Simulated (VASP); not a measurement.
Method: vdW-DF2, VASP's PBE PAW potentials (set 64) (plane waves; VASP).

Input for VASP

File KPOINTS:
```
Automatic mesh
0
Gamma
9 9 3
0 0 0
```

**POSCAR**
```
C
1
    1.2307166181    -2.1316632181     0.0000000000
    1.2307166181     2.1316632181     0.0000000000
    0.0000000000    -0.0000000000     7.1929605768
C
4
Direct
  0.0000000000   0.0000000000   0.2500000000
  0.0000000000   0.0000000000   0.7500000000
  0.3333330000   0.6666670000   0.2500000000
  0.6666670000   0.3333330000   0.7500000000
```

### INCAR
```
! general
SYSTEM   = C
PREC     = Accurate
ENCUT    = 520
LREAL    = .FALSE.
LASPH    = .TRUE.

! electronic loop
EDIFF    = 1E-6
NELM     = 100
ALGO     = Normal

! smearing
ISMEAR   = 0
SIGMA    = 0.05

! functional
GGA      = ML
LUSE_VDW = .TRUE.
AGGAC    = 0.0
ZAB_VDW  = -1.8867

! ions
IBRION   = 2
NSW      = 60
ISIF     = 3
EDIFFG   = -0.02

! output
LWAVE    = .FALSE.
LCHARG   = .FALSE.
```

POTCAR, in this order: C (PBE.64 set). Program: vasp_std.

Task: Predict the energy per atom (σ→0), volume per atom, band gap (on the k-mesh).

Result: 
| Property | Value |
|---|---|
| energy per atom (σ→0) | -734.6 kJ/mol of atoms |
| band gap (on the k-mesh) | none (metal, semimetal or under 0.01 eV) |
| volume per atom | 9.34 Å^3/atom |

### OSZICAR
```
...
       N       E                     dE             d eps       ncg     rms          rms(c)
DAV:   1    -0.304823558840E+02   -0.28290E-01   -0.90611E-01   576   0.788E+00    0.640E-01
DAV:   2    -0.304628746583E+02    0.19481E-01   -0.27563E-02   592   0.125E+00    0.339E-01
DAV:   3    -0.304556893623E+02    0.71853E-02   -0.24718E-02   656   0.102E+00    0.787E-02
DAV:   4    -0.304556339948E+02    0.55368E-04   -0.53570E-04   648   0.184E-01    0.454E-02
DAV:   5    -0.304555796084E+02    0.54386E-04   -0.66625E-05   696   0.796E-02    0.810E-03
DAV:   6    -0.304555798522E+02   -0.24386E-06   -0.67025E-07   512   0.853E-03
   7 F= -.30455580E+02 E0= -.30454897E+02  d E =-.316483E-02
```

The compound is C in the graphite structure. This run relaxes it. Symmetry was kept, so distortions that lower it aren't found. The k-mesh is coarse (spacing up to 0.33 per Å, 2π included), so the numbers may not be converged in it. The start is the result of an earlier pass.
